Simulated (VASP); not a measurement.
# NbB5 (P6/mmm) in VASP: notebook

Runs on NbB5. Level: PBE. Tasks: single point, relaxation of cell and atoms.

All numbers are computed with VASP 6.6.1; they aren't measurements. Logs are shortened: lines on timing, memory, paths and dates and some standing lists are left out, and cuts for length are marked.

## (1) The cell of the first run

The structure is hexagonal, space group P6/mmm (No. 191). Conventional cell: a = 4.228 Å, b = 4.228 Å, c = 2.937 Å, α = 90.00°, β = 90.00°, γ = 120.00°. Around Nb (site symmetry 6/mmm) lie 18 B at 2.44 to 2.57 Å. B (site symmetry mmm) has 8 B at 1.91 to 2.11 Å as nearest neighbours. B (site symmetry -6m2) has 6 B at 1.91 Å as nearest neighbours.

The cell was built by a generator and needn't be a form met in nature.

## (2) Single point, PBE (species swapped into the SrCu5 type (P6/mmm, No. 191))

INCAR reads:

```
  PREC = Accurate
  ENCUT = 520
  EDIFF = 1E-6
  ISMEAR = 0
  SIGMA = 0.1
  LREAL = F
  LASPH = T
  NELM = 80
  ALGO = Fast
  ISIF = 2
  LWAVE = F
  LCHARG = T
  GGA = PE
  LELF = T
  LVHAR = T
  NBANDS = 23
```

KPOINTS reads:

```
Automatic mesh
0
Gamma
  12 12 12
```

POSCAR reads:

```
NbB5
1.0
    4.2281949378      0.0000000000      0.0000000000
   -2.1140974689      3.6617242283      0.0000000000
    0.0000000000      0.0000000000      2.9374314180
Nb B
1 5
Direct
    0.0000000000      0.0000000000      0.0000000000
    0.0000000000      0.5000000000      0.5000000000
    0.3333333333      0.6666666667      0.0000000000
    0.6666666667      0.3333333333      0.0000000000
    0.5000000000      0.0000000000      0.5000000000
    0.5000000000      0.5000000000      0.5000000000
```

Potentials or basis: VASP PAW PBE potentials, release 64 (Nb_sv, B).

On the command line:

```sh
> cat potpaw_PBE.64/Nb_sv/POTCAR potpaw_PBE.64/B/POTCAR > POTCAR
> mpirun -np 1 vasp_std > vasp.out
```

OUTCAR:

```text
PREC = Accurate
   ENCUT = 520
   EDIFF = 1E-6
   ISMEAR = 0
   LREAL = F
   LASPH = T
   NELM = 80
   ISIF = 2
   GGA = PE

 ion  position               nearest neighbor table
   1  0.000  0.000  0.000-   3 2.44   4 2.44   4 2.44   3 2.44   4 2.44   3 2.44   5 2.57   5 2.57
                             5 2.57   5 2.57   2 2.57   6 2.57   2 2.57   2 2.57   2 2.57   6 2.57
   2  0.000  0.500  0.500-   3 1.91   4 1.91   3 1.91   4 1.91   6 2.11   6 2.11   5 2.11   5 2.11
                             1 2.57   1 2.57   1 2.57   1 2.57
   3  0.333  0.667  0.000-   2 1.91   2 1.91   5 1.91   5 1.91   6 1.91   6 1.91   1 2.44   1 2.44
                             1 2.44
   4  0.667  0.333  0.000-   2 1.91   2 1.91   5 1.91   5 1.91   6 1.91   6 1.91   1 2.44   1 2.44
                             1 2.44
   5  0.500  0.000  0.500-   3 1.91   4 1.91   3 1.91   4 1.91   2 2.11   6 2.11   6 2.11   2 2.11
                             1 2.57   1 2.57   1 2.57   1 2.57
   6  0.500  0.500  0.500-   3 1.91   4 1.91   3 1.91   4 1.91   2 2.11   2 2.11   5 2.11   5 2.11
                             1 2.57   1 2.57   1 2.57   1 2.57

  LATTYP: Found a hexagonal cell.
 ALAT       =     4.2281949378
 C/A-ratio  =     0.6947246901

  Lattice vectors:

 A1 = (   4.2281949378,   0.0000000000,   0.0000000000)
 A2 = (  -2.1140974689,   3.6617242283,   0.0000000000)
 A3 = (   0.0000000000,   0.0000000000,   2.9374314180)

Analysis of symmetry for initial positions (statically):
=====================================================================
 Subroutine PRICEL returns:
 Original cell was already a primitive cell.

 Routine SETGRP: Setting up the symmetry group for a
 hexagonal supercell.

 Subroutine GETGRP returns: Found 24 space group operations
 (whereof 24 operations were pure point group operations)
 out of a pool of 24 trial point group operations.

The static configuration has the point symmetry D_6h.

Analysis of symmetry for dynamics (positions and initial velocities):
=====================================================================
 Subroutine PRICEL returns:
 Original cell was already a primitive cell.

 Routine SETGRP: Setting up the symmetry group for a
 hexagonal supercell.

 Subroutine GETGRP returns: Found 24 space group operations
 (whereof 24 operations were pure point group operations)
 out of a pool of 24 trial point group operations.

The dynamic configuration has the point symmetry D_6h.

 Subroutine INISYM returns: Found 24 space group operations
 (whereof 24 operations are pure point group operations),
 and found     1 'primitive' translations

----------------------------------------------------------------------------------------

                                     Primitive cell

  volume of cell :      45.4787

  direct lattice vectors                    reciprocal lattice vectors
     4.228194938  0.000000000  0.000000000     0.236507544  0.136547694  0.000000000
    -2.114097469  3.661724228  0.000000000     0.000000000  0.273095388  0.000000000
     0.000000000  0.000000000  2.937431418     0.000000000  0.000000000  0.340433480

  length of vectors
     4.228194938  4.228194938  2.937431418     0.273095388  0.273095388  0.340433480

  position of ions in fractional coordinates (direct lattice)
     0.000000000  0.000000000  0.000000000
     1.000000000  0.500000000  0.500000000
     0.333333333  0.666666667  0.000000000
     0.666666667  0.333333333  0.000000000
     0.500000000  0.000000000  0.500000000
     0.500000000  0.500000000  0.500000000

  ion indices of the primitive-cell ions
   primitive index   ion index
                 1           1
                 2           2
                 3           3
                 4           4
                 5           5
                 6           6

----------------------------------------------------------------------------------------

 KPOINTS: Automatic mesh

Automatic generation of k-mesh.
 Grid dimensions read from file:
 generate k-points for:   12   12   12

 Generating k-lattice:

  Cartesian coordinates                     Fractional coordinates (reciprocal lattice)
     0.019708962  0.011378975  0.000000000     0.083333333  0.000000000  0.000000000
     0.000000000  0.022757949  0.000000000     0.000000000  0.083333333  0.000000000
     0.000000000  0.000000000  0.028369457     0.000000000  0.000000000  0.083333333

  Length of vectors
     0.022757949  0.022757949  0.028369457

  Shift w.r.t. Gamma in fractional coordinates (k-lattice)
     0.000000000  0.000000000  0.000000000

 Subroutine IBZKPT returns following result:
 ===========================================

 Found    133 irreducible k-points:

 Following reciprocal coordinates:
            Coordinates               Weight
  0.000000  0.000000  0.000000      1.000000
  0.083333  0.000000  0.000000      6.000000
  0.166667  0.000000  0.000000      6.000000
  0.250000  0.000000  0.000000      6.000000
  0.333333  0.000000  0.000000      6.000000
  0.416667  0.000000  0.000000      6.000000
[... 16 lines left out ...]
  0.250000  0.000000  0.083333     12.000000
  0.333333  0.000000  0.083333     12.000000
 [... further k-points ...]
   k-points           NKPTS =    133   k-points in BZ     NKDIM =    133   number of bands    NBANDS=     23
   number of dos      NEDOS =    301   number of ions     NIONS =      6
   total plane-waves  NPLWV =  24576
   dimension x,y,z NGX =    32 NGY =   32 NGZ =   24
   dimension x,y,z NGXF=    64 NGYF=   64 NGZF=   48
   ions per type =               1   5
   NGX,Y,Z   is equivalent  to a cutoff of  12.58, 12.58, 13.58 a.u.
   NGXF,Y,Z  is equivalent  to a cutoff of  25.16, 25.16, 27.17 a.u.
 SYSTEM =  unknown system
   PREC   = accura    normal or accurate (medium, high low for compatibility)
   ISTART =      0    job   : 0-new  1-cont  2-samecut
   ICHARG =      2    charge: 1-file 2-atom 10-const
   ISPIN  =      1    spin polarized calculation?
   LNONCOLLINEAR =      F non collinear calculations
   LSORBIT =      F    spin-orbit coupling
   LASPH  =      T    aspherical Exc in radial PAW
   ENCUT  =  520.0 eV  38.22 Ry    6.18 a.u.   7.86  7.86  5.46*2*pi/ulx,y,z
   NELM   =     80;   NELMIN=  2; NELMDL= -5     # of ELM steps
   EDIFF  = 0.1E-05   stopping-criterion for ELM
   LREAL  =      F    real-space projection
   EDIFFG = 0.1E-04   stopping-criterion for IOM
   NSW    =      0    number of steps for IOM
   IBRION =     -1    ionic relax: 0-MD 1-quasi-New 2-CG
   NFREE  =      0    steps in history (QN), initial steepest desc. (CG)
   ISIF   =      2    stress and relaxation
   ISYM   =      2    0-nonsym 1-usesym 2-fastsym
   POTIM  = 0.5000    time-step for ionic-motion
   TEBEG  =    0.0;   TEEND  =   0.0 temperature during run
   PSTRESS=    0.0 pullay stress
   NELECT =      28.0000    total number of electrons
   NUPDOWN=      -1.0000    fix difference up-down
   EMIN   =  10.00;   EMAX   =-10.00  energy-range for DOS
   EFERMI =   0.00;   METHOD = LEGACY
   ISMEAR =     0;   SIGMA  =   0.10  broadening in eV -4-tet -1-fermi 0-gaus
   EFERMI_NEDOS =   21; number of points for ismear=-14 and -15
   IALGO  =     68    algorithm
   IMIX   =      4    mixing-type and parameters
     AMIX     =   0.40;   BMIX     =  1.00
     AMIX_MAG =   1.60;   BMIX_MAG =  1.00
  volume/ion in A,a.u.               =       7.58        51.15
  Fermi-wavevector in a.u.,A,eV,Ry     =   1.392702  2.631824 26.390099  1.939618
  Thomas-Fermi vector in A             =   2.516419
   LORBIT       =      0    0 simple, 1 ext, 2 COOP (PROOUT), +10 PAW based schemes
   GGA     = PE    functional components
   LHFCALC =     F    Hartree Fock is set to
   AEXX    =    0.0000 exact exchange contribution
   IVDW    =     0    specifies the selected vdW correction
   LEPSILON=     F    determine dielectric tensor
   LRPA    =     F    only Hartree local field effects (RPA)
 non-spin polarized calculation
 RMM-DIIS sequential band-by-band and
 Gauss-broadening in eV      SIGMA  =   0.10
  energy-cutoff  :      520.00
  volume of cell :       45.48
 maximum number of plane-waves:      1265
 NGX is ok and might be reduce to    32
   NGX = 15   NGY = 15   NGZ = 11

 number of electron      27.9999998 magnetization

 Free energy of the ion-electron system (eV)
  ---------------------------------------------------
  ext. energy  EPLUGINS =         0.00000000
  ---------------------------------------------------
  free energy    TOTEN  =       -40.54653183 eV

  energy without entropy =      -40.53807108  energy(sigma->0) =      -40.54230146

 E-fermi :  11.6770     XC(G=0): -13.0613

 val. band max:       11.6721964793   @ k =   0.3333   0.0000   0.4167
 cond. band min:      11.6776583393   @ k =   0.4167   0.0833   0.0000
 fundamental gap:      0.0054618599
 Fermi energy:        11.6770383970

 k-point     1 :       0.0000    0.0000    0.0000
  band No.  band energies     occupation
      1     -43.7652      2.00000
      2     -20.0101      2.00000
      3     -20.0101      2.00000
      4     -19.4910      2.00000
      5      -5.0422      2.00000
      6       1.1143      2.00000
[... 15 lines left out ...]
     22      17.1684      0.00000
     23      18.5231      0.00000

 k-point     2 :       0.0833    0.0000    0.0000
  band No.  band energies     occupation
      1     -43.7650      2.00000
      2     -20.0147      2.00000
      3     -20.0113      2.00000
      4     -19.4906      2.00000
      5      -4.9694      2.00000
      6       0.6326      2.00000
[... 15 lines left out ...]
     22      17.0569      0.00000
     23      18.5403      0.00000

 k-point     3 :       0.1667    0.0000    0.0000
  band No.  band energies     occupation
      1     -43.7647      2.00000
      2     -20.0274      2.00000
      3     -20.0146      2.00000
      4     -19.4896      2.00000
      5      -4.7557      2.00000
      6      -0.1220      2.00000
[... 15 lines left out ...]
     22      16.7822      0.00000
     23      18.5913      0.00000

 k-point     4 :       0.2500    0.0000    0.0000
  band No.  band energies     occupation
      1     -43.7643      2.00000
      2     -20.0446      2.00000
      3     -20.0190      2.00000
      4     -19.4882      2.00000
      5      -4.4149      2.00000
      6      -0.8482      2.00000
[... 15 lines left out ...]
     22      17.8802      0.00000
     23      18.3895      0.00000

 k-point     5 :       0.3333    0.0000    0.0000
  band No.  band energies     occupation
      1     -43.7638      2.00000
      2     -20.0616      2.00000
      3     -20.0235      2.00000
      4     -19.4868      2.00000
      5      -3.9708      2.00000
      6      -1.5215      2.00000
[... 15 lines left out ...]
     22      18.1808      0.00000
     23      18.9271      0.00000

 k-point     6 :       0.4167    0.0000    0.0000
  band No.  band energies     occupation
      1     -43.7635      2.00000
      2     -20.0741      2.00000
      3     -20.0267      2.00000
      4     -19.4857      2.00000
      5      -3.4630      2.00000
      6      -2.1412      2.00000
[... 15 lines left out ...]
     22      18.0307      0.00000
     23      19.0271      0.00000

 k-point     7 :       0.5000    0.0000    0.0000
  band No.  band energies     occupation
      1     -43.7633      2.00000
      2     -20.0786      2.00000
      3     -20.0279      2.00000
      4     -19.4854      2.00000
      5      -3.0859      2.00000
      6      -2.5504      2.00000
[... 353 lines left out ...]
     22      17.4402      0.00000
     23      19.2352      0.00000

 k-point    21 :       0.0833    0.0000    0.0833
  band No.  band energies     occupation
      1     -43.7596      2.00000
      2     -20.0074      2.00000
      3     -20.0040      2.00000
      4     -19.5461      2.00000
      5      -4.8679      2.00000
      6       0.7015      2.00000
[... 15 lines left out ...]
     22      17.3621      0.00000
     23      19.1429      0.00000

 k-point    22 :       0.1667    0.0000    0.0833
  band No.  band energies     occupation
      1     -43.7593      2.00000
      2     -20.0199      2.00000
      3     -20.0073      2.00000
      4     -19.5450      2.00000
      5      -4.6570      2.00000
      6      -0.0462      2.00000
[... 15 lines left out ...]
     22      17.1491      0.00000
     23      18.9364      0.00000

 k-point    23 :       0.2500    0.0000    0.0833
  band No.  band energies     occupation
      1     -43.7588      2.00000
      2     -20.0369      2.00000
      3     -20.0117      2.00000
      4     -19.5436      2.00000
      5      -4.3208      2.00000
      6      -0.7695      2.00000
[... 15 lines left out ...]
     22      17.1544      0.00000
     23      18.7457      0.00000

 k-point    24 :       0.3333    0.0000    0.0833
  band No.  band energies     occupation
      1     -43.7584      2.00000
      2     -20.0539      2.00000
      3     -20.0162      2.00000
      4     -19.5421      2.00000
      5      -3.8829      2.00000
      6      -1.4410      2.00000
[... 15 lines left out ...]
     22      18.2557      0.00000
     23      18.5755      0.00000

 [... further k-points ...]
[... 5 lines left out ...]
  --------------------------------------------------------------------------------------
  -------------------------------------------------------------------------------------
  Total       -0.0820020     -0.0820020     -0.0528080      0.0000000     -0.0000000      0.0000000
  in kB       -2.8888625     -2.8888625     -1.8603803      0.0000000     -0.0000000      0.0000000
  external PRESSURE =      -2.5460351 kB  Pullay stress =       0.0000000 kB

 VOLUME and BASIS-vectors are now :
 -----------------------------------------------------------------------------
  energy-cutoff  :      520.00
  volume of cell :       45.48
      direct lattice vectors                 reciprocal lattice vectors
     4.228194938  0.000000000  0.000000000     0.236507544  0.136547694  0.000000000
    -2.114097469  3.661724228  0.000000000     0.000000000  0.273095388  0.000000000
     0.000000000  0.000000000  2.937431418     0.000000000  0.000000000  0.340433480

 POSITION                                       TOTAL-FORCE (eV/Angst)
 -----------------------------------------------------------------------------------
      0.00000      0.00000      0.00000        -0.000000      0.000000      0.000000
     -1.05705      1.83086      1.46872        -0.000000      0.000000      0.000000
     -0.00000      2.44115      0.00000         0.000000      0.000000      0.000000
      2.11410      1.22057      0.00000         0.000000      0.000000     -0.000000
      2.11410      0.00000      1.46872        -0.000000      0.000000      0.000000
      1.05705      1.83086      1.46872        -0.000000      0.000000      0.000000
 -----------------------------------------------------------------------------------
    total drift:                                0.000000     -0.000000      0.000000

  FREE ENERGIE OF THE ION-ELECTRON SYSTEM (eV)
  ---------------------------------------------------
  free  energy   TOTEN  =       -40.5465318313 eV

  energy  without entropy=      -40.5380710848  energy(sigma->0) =      -40.54230146
```

Run time: 99 s. Hardware: 1 thread of Intel Xeon 6975P-C (Granite Rapids), shared host; peak memory 0.24 GiB.

What came out:

| Property | Result |
| --- | --- |
| Free energy | -40.5465 eV |
| Pressure | -0.3 GPa |
| Band gap on the k mesh | none (metal or under the smearing width) |

## (3) Relaxation of cell and atoms, PBE (species swapped into the SrCu5 type (P6/mmm, No. 191))

INCAR reads:

```
SYSTEM = NbB5
PREC = Accurate ; ENCUT = 600
EDIFF = 1E-7 ; ISMEAR = 0
SIGMA = 0.1 ; LREAL = .FALSE.
LASPH = .TRUE. ; NELM = 60
ALGO = Fast ; ISIF = 3
LWAVE = .FALSE. ; LCHARG = .FALSE.
GGA = PE ; IBRION = 2
NSW = 100 ; EDIFFG = -0.01
```

KPOINTS reads:

```
regular mesh
0
G
  12 12 12
  0 0 0
```

POSCAR: that of step 2 with these lines changed.

```diff
@@ -2,5 +2,5 @@
 1.0
-    4.2281949378      0.0000000000      0.0000000000
-   -2.1140974689      3.6617242283      0.0000000000
-    0.0000000000      0.0000000000      2.9374314180
+    4.2240132845      0.0000000000      0.0000000000
+   -2.1120066422      3.6581028103      0.0000000000
+    0.0000000000      0.0000000000      2.9421685339
 Nb B
```

Potentials or basis: VASP PAW PBE potentials, release 64 (Nb_sv, B).

On the command line:

```sh
> cat potpaw_PBE.64/Nb_sv/POTCAR potpaw_PBE.64/B/POTCAR > POTCAR
> mpirun -np 1 vasp_std > vasp.out
```

It took 3.6 min on 1 thread of Intel Xeon 6975P-C (Granite Rapids), shared host; peak memory 0.27 GiB.

It converged, with:

```
Free energy                            : -40.5515 eV
Relaxed volume                         : 7.57 Å³/atom
Relaxed cell                           : a = 4.225 Å, b = 4.225 Å, c = 2.937 Å, α = 90.00°, β = 90.00°, γ = 120.00°
Space group after relaxing (to 0.05 Å) : P6/mmm (No. 191)
Energy gained by relaxing              : 0.0 meV/atom
Ionic steps                            : 3
Pressure after relaxing                : 0.1 GPa
Band gap on the k mesh                 : none (metal or under the smearing width)
```

Stress tensor (GPa, compression positive):
```
0.18 0.00 0.00
0.00 0.18 0.00
0.00 0.00 0.06
```

The path:
```tsv
step	energy change (eV)	largest force (eV/Å)	pressure (GPa)	volume (Å³)
1	0.0000	0.0000	-0.26	45.46
2	-0.0002	0.0000	0.31	45.38
3	-0.0003	0.0000	0.14	45.41
```

Final structure:
```
Nb B
1.0
     4.22512    0.00000    0.00000
    -2.11256    3.65907    0.00000
     0.00000    0.00000    2.93698
Nb B
1 5
Direct
  0.00000 0.00000 0.00000
  0.00000 0.50000 0.50000
  0.33333 0.66667 0.00000
  0.66667 0.33333 0.00000
  0.50000 0.00000 0.50000
  0.50000 0.50000 0.50000
```

Levels at points of the mesh, in eV from the Fermi level:
| k point | band 10 | band 11 | band 12 | band 13 | band 14 | band 15 | band 16 | band 17 | band 18 |
| --- | --- | --- | --- | --- | --- | --- | --- | --- | --- |
| (0.00, 0.00, 0.00) | -5.44 | -5.44 | -4.32 | 0.97 | 0.97 | 1.67 | 2.58 | 2.58 | 3.31 |
| (0.50, 0.00, 0.00) | -4.35 | -3.78 | -2.81 | -1.78 | -0.37 | -0.32 | 0.76 | 2.62 | 3.18 |
| (0.00, 0.00, 0.50) | -6.45 | -6.45 | -3.45 | -2.87 | -2.87 | 1.20 | 1.20 | 3.96 | 4.34 |
| (0.50, 0.00, 0.50) | -6.53 | -5.33 | -3.14 | -1.87 | -0.96 | 1.00 | 2.23 | 2.50 | 3.63 |

(Continued in part 2 of 2.)
